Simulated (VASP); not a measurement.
A convergence study with VASP on CoGa (CsCl type): a few settings are varied, all else stays as given below, so the limit is that of these other settings. The cell's lengths are 1 % over those of the tabulated start and one atom is moved, so it is off equilibrium.

```yaml
crystal:
  lattice:
    - [2.90880, 0.00000, 0.00000]
    - [0.00000, 2.90880, 0.00000]
    - [0.00000, 0.00000, 2.90880]
  atoms:
    - { symbol: Ga, position: [0.50000, 0.50000, 0.50000] }
    - { symbol: Co, position: [0.02083, 0.00000, 0.00000] }
```

Level of theory: PBE GGA, VASP's PBE PAW potentials (set 64) (plane waves; VASP). The last row used: ADDGRID = .TRUE., 500 eV cut-off, 14×14×14 Γ-centred mesh, first-order Methfessel-Paxton smearing of 0.10 eV, potentials Ga_d Co.

| setting | E (eV/atom) | pressure (GPa) | largest force (eV/Å) | plane waves |
|---|---|---|---|---|
| ADDGRID = unset, ENCUT = 200, PREC = Low | -4.8263 | -102.85 | 0.255 | 174 |
| ADDGRID = unset, ENCUT = 200, PREC = Normal | -4.8251 | -103.16 | 0.255 | 174 |
| ADDGRID = .TRUE., ENCUT = 200, PREC = Normal | -4.8252 | -103.05 | 0.254 | 174 |
| ADDGRID = .TRUE., ENCUT = 200, PREC = Accurate | -4.8246 | -103.22 | 0.260 | 174 |
| ADDGRID = unset, ENCUT = 300, PREC = Low | ___ | ___ | ___ | 304 |
| ADDGRID = unset, ENCUT = 300, PREC = Normal | -5.2322 | -4.25 | 0.324 | 304 |
| ADDGRID = .TRUE., ENCUT = 300, PREC = Normal | -5.2322 | -4.27 | 0.324 | 304 |
| ADDGRID = .TRUE., ENCUT = 300, PREC = Accurate | -5.2318 | -4.35 | 0.324 | 304 |
| ADDGRID = unset, ENCUT = 400, PREC = Low | -5.2287 | -4.65 | 0.323 | 468 |
| ADDGRID = unset, ENCUT = 400, PREC = Normal | -5.2279 | -4.85 | 0.325 | 468 |
| ADDGRID = .TRUE., ENCUT = 400, PREC = Normal | ___ | ___ | 0.325 | 468 |
| ADDGRID = .TRUE., ENCUT = 400, PREC = Accurate | -5.2281 | -4.83 | 0.325 | 468 |
| ADDGRID = unset, ENCUT = 500, PREC = Low | -5.2294 | -4.02 | 0.323 | 640 |
| ADDGRID = unset, ENCUT = 500, PREC = Normal | -5.2287 | -4.21 | 0.325 | 640 |
| ADDGRID = .TRUE., ENCUT = 500, PREC = Normal | -5.2287 | -4.21 | 0.325 | 640 |
| ADDGRID = .TRUE., ENCUT = 500, PREC = Accurate | -5.2287 | -4.21 | 0.325 | 640 |

### Question
Complete the blanks.

### Answer

- ADDGRID = unset, ENCUT = 300, PREC = Low, E (eV/atom): -5.2330
- ADDGRID = unset, ENCUT = 300, PREC = Low, pressure (GPa): -4.11
- ADDGRID = unset, ENCUT = 300, PREC = Low, largest force (eV/Å): 0.322
- ADDGRID = .TRUE., ENCUT = 400, PREC = Normal, E (eV/atom): -5.2280
- ADDGRID = .TRUE., ENCUT = 400, PREC = Normal, pressure (GPa): -4.82

Left out are rungs that failed or repeat a setting and relaxations that didn't move; long series are thinned to 24 rows.

The compound is CoGa in the CsCl type structure. The cell was not relaxed at this level, it is distorted from the ideal structure. The run is not spin-polarised, so no magnetic state was tried.
